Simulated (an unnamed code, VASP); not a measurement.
# ZnIn2 in two plane-wave programs, part 2 of 2

Wanted: the spread between two codes on one cell, functional and k mesh. The cell is generated by rule, not measured, and may not be a known phase. The cell is taken from a series of runs on this material, whose earlier steps may have relaxed, scaled, displaced or heated it; both programs get it as it stands.

VASP 6.6.1 and the unnamed code.

So far. Step 5 (VASP: single point, PBEsol, pair 2): The run ends at a pressure of -0.38 GPa, with forces up to 0.13 eV/Å. Step 6 (unnamed code: single point, PBEsol, pair 2): The run ends at a pressure of -0.32 GPa, with forces up to 0.13 eV/Å.

## Step 8: unnamed code: single point, PBEsol, pair 3

Level of this step: the unnamed code beside VASP: Kohn-Sham DFT, plane waves, PBEsol (unnamed code).

A single point takes one fixed geometry, so differences don't come from the geometry; what else differs is listed under the comparison.

The cell is taken from a series of runs on this material, whose earlier steps may have relaxed, scaled, displaced or heated it; both programs get it as it stands.

Input file input.yaml:

```yaml
crystal:
  lattice:
    - [5.149492037, 4.0657e-06, 0.0]
    - [-2.5747495395, 4.4595888878, 0.0]
    - [0.0, 0.0, 2.9900494017]
  atoms:
    - { symbol: Zn, position: [0.0, 0.0, 0.0] }
    - { symbol: In, position: [0.3333333333, 0.6666666667, 0.6504991856] }
    - { symbol: In, position: [0.6666666667, 0.3333333333, 0.3495008144] }
kpoints:
  mp_grid: { grid: [12, 12, 16] }
hamiltonian:
  xc: pbesol
  pseudopotentials: { kind: nc }
scf:
  occupations: { method: methfessel_paxton, width: 0.2 }
output:
  forces: true
  stress: true
  eigenvalues: true
```

Command:

```console
> dft run input.yaml --threads 8 --pin off --max-ram 14336MiB --backend cpu --events-out ev --progress --plain --runs-dir out
```

Numbers of over 12 decimals in the logs are rounded to 6 here.

Output:

```text
[...]
Crystal: 3 atoms, lattice volume = 68.665 Å³
Basis set: ecut = 1142.878222 eV, 6035 PW (Γ), exchange–correlation on 120×120×72 points (8 copies of the dense FFT grid, shifted against one another)
Bands: 28, of which v1, the nominal top of the filled ones, is band 23 counted from 1 (22 counted from 0)
Symmetry: 12 space group operations
[...]
k-points: 255 of 2304
[...]
k-point 0: bands = [... 19 lower, 4.3039, 8.4786, 9.6015, 10.0470, 10.0470, 10.7583, 10.7583, 19.5048, ... 1 higher]
  k-point 1: bands = [... 19 lower, 4.2935, 8.5343, 9.6543, 10.1217, 10.1217, 10.8333, 10.8333, 17.5967, ... 1 higher]
  k-point 2: bands = [... 19 lower, 4.2643, 8.7031, 9.8141, 10.3431, 10.3431, 11.0559, 11.0559, 15.6994, ... 1 higher]
  k-point 254: bands = [... 19 lower, 8.3953, 8.3953, 8.8156, 8.8156, 9.5392, 9.6740, 16.1321, 16.1352, ... 1 higher]
[key lines of the parts left out:]
SCF converged after 9 iterations
Free energy (F): -9292.519224 eV
Fermi energy:    11.088835 eV
P = ⅓ Tr σ = -0.4921 GPa (-4.921 kbar)
```

Elapsed: 10 s, on 8 threads of Arm Neoverse V2, shared host; peak memory 1.5 GiB.

The run ends at a pressure of -0.49 GPa, with forces up to 0.13 eV/Å.

## Step 9: VASP: single point, PBEsol, pair 3

The same cell, functional, mesh and smearing now go to VASP, with its own data sets.

Input file INCAR:

```
SYSTEM = ZnIn2
PREC = Accurate
ENCUT = 500
EDIFF = 1E-06
NELM = 120
ISMEAR = 1
SIGMA = 0.2
LREAL = .FALSE.
ALGO = Normal
GGA = PS
NBANDS = 25
LORBIT = 11
LWAVE = .FALSE.
LCHARG = .FALSE.
ISIF = 2
LASPH = .TRUE.
GGA_COMPAT = .FALSE.
KPAR = 2
```

Input file POSCAR:

```
ZnIn2
1.0
    5.1494920370      0.0000040657      0.0000000000
   -2.5747495395      4.4595888878      0.0000000000
    0.0000000000      0.0000000000      2.9900494017
Zn In
1 2
Direct
    0.0000000000      0.0000000000      0.0000000000
    0.3333333333      0.6666666667      0.6504991856
    0.6666666667      0.3333333333      0.3495008144
```

Input file KPOINTS:

```
Automatic mesh
0
Gamma
12 12 16
0 0 0
```

Potentials, in the order of the species: Zn and In_d (PBE family, release 64).

Command:

```console
> mpirun -np 2 vasp_std
```

Output:

```text
[... set-up lines as in an earlier step ...]
 entering main loop
       N       E                     dE             d eps       ncg     rms          rms(c)
DAV:   1     0.289756830520E+03    0.28976E+03   -0.18890E+04 12774   0.216E+03
DAV:   2     0.145556387421E+02   -0.27520E+03   -0.27119E+03 12782   0.420E+02
DAV:   3    -0.673689919576E+01   -0.21293E+02   -0.21153E+02 15302   0.140E+02
DAV:   4    -0.726552342522E+01   -0.52862E+00   -0.52837E+00 15287   0.234E+01
[...]
DAV:  10    -0.706261677812E+01    0.74181E-05   -0.12923E-04 19154   0.101E-01    0.421E-02
DAV:  11    -0.706261802061E+01   -0.12425E-05   -0.22249E-05 17358   0.494E-02    0.112E-02
DAV:  12    -0.706261741208E+01    0.60853E-06   -0.34533E-06 12129   0.162E-02
   1 F= -.70626174E+01 E0= -.70633434E+01  d E =0.217785E-02
```

Hardware: 2 MPI ranks of Intel Xeon 6975P-C (Granite Rapids), shared host.

From OUTCAR (step 9):

```text
  Total       -0.5601823     -0.5601823      0.4166377      0.0000000     -0.0000000      0.0000000
  in kB      -13.0708011    -13.0708011      9.7214576      0.0000000     -0.0000000      0.0000000
  external PRESSURE =      -5.4733815 kB  Pullay stress =       0.0000000 kB

 POSITION                                       TOTAL-FORCE (eV/Angst)
 -----------------------------------------------------------------------------------
      0.00000      0.00000      0.00000        -0.000000     -0.000000      0.000000
     -0.00000      2.97306      1.94502         0.000000     -0.000000      0.125516
      2.57474      1.48653      1.04502        -0.000000      0.000000     -0.125516
 -----------------------------------------------------------------------------------
    total drift:                                0.000000     -0.000000      0.000000

  FREE ENERGIE OF THE ION-ELECTRON SYSTEM (eV)
  ---------------------------------------------------
  free  energy   TOTEN  =        -7.0626174121 eV

  energy  without entropy=       -7.0647952624  energy(sigma->0) =       -7.06334336

[... 2 parts as in an earlier step ...]

[... 1 further part left out ...]
[key lines of the parts left out:]
E-fermi :   6.1636
```

The run ends at a pressure of -0.55 GPa, with forces up to 0.13 eV/Å.

## Step 10: Side by side

What differs besides the data sets and the points named for the pairs above, as far as they apply: the data sets hold 46 valence electrons in the unnamed code (on norm-conserving files, of PseudoDojo where its log says so) and 38 in VASP. Total energies have different zeros and are not compared.

Both answers:

| quantity | unnamed code | VASP | difference |
| --- | --- | --- | --- |
| pressure (GPa) | -0.49 | -0.55 | +0.06 |

Forces (eV/Å; atoms numbered as in POSCAR):

| atom | unnamed code x, y, z | VASP x, y, z |
| --- | --- | --- |
| Zn1 | 0.000, 0.000, 0.000 | 0.000, 0.000, 0.000 |
| In2 | 0.000, 0.000, 0.128 | 0.000, 0.000, 0.126 |
| In3 | 0.000, 0.000, -0.128 | 0.000, 0.000, -0.126 |

The forces differ by 1.2 meV/Å r.m.s., which is 2.0 % of the r.m.s. force of 0.059 eV/Å (both taken over all components).

## Step 11: Outcome

- difference in pressure (single point, PBEsol, pair 1): -0.067 GPa
- r.m.s. force difference (single point, PBEsol, pair 2): 1.2 meV/Å
- r.m.s. force difference (single point, PBEsol, pair 3): 1.2 meV/Å

What this shows: The r.m.s. force difference is 1.2 meV/Å (single point, PBEsol, pair 3), within the 12 meV/Å picked in this series as the mark of a large difference. The data sets hold unlike numbers of valence electrons (46 in the unnamed code and 38 in VASP), so part of the differences may come from the potentials. 5 further pairs of this series are not shown here. Such differences can come from data sets, numerical settings and the points named under the comparisons, not from the functional's error against experiment.

[Lines on the potential files, build, host, timing and source positions are cut from VASP's logs without a mark.]

[Logs are printed without paths, hosts, clocks, repeated set-up lines and the standing remarks that a program may print on its own settings, such as how far it seeks lower states.]

[Hosts, paths, dates, database ids (printed as entryN), source tags and the programs' standing remarks are cut or masked in the printed files.]

[VASP runs that did not converge can be left out without a line of their own.]
